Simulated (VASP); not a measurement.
```
CELL_PARAMETERS angstrom
      3.71468     0.00000     0.00000
      0.00000     3.71468     0.00000
      0.00000     0.00000     3.71468
ATOMIC_POSITIONS crystal
  Cu 0.00000 0.50000 0.50000
  Cu 0.50000 0.00000 0.50000
  Cu 0.50000 0.50000 0.00000
  Au 0.00000 0.00000 0.00000
```

These are rev-vdW-DF2, VASP's PBE PAW potentials (set 64) (plane waves; VASP) values and carry that method's errors. Run with 520 eV cut-off, 8×8×8 Γ-centred mesh, first-order Methfessel-Paxton smearing of 0.10 eV, potentials Cu Au.

Give the stress tensor in GPa (positive for a compressed cell).

```
5.71  0.00  0.00
0.00  5.71  0.00
0.00  0.00  5.71
```
The pressure is its mean diagonal, 5.71 GPa.

The compound is Cu3Au in the L1_2 structure. This cell is one point of a volume scan, at 0.97 of the reference volume.
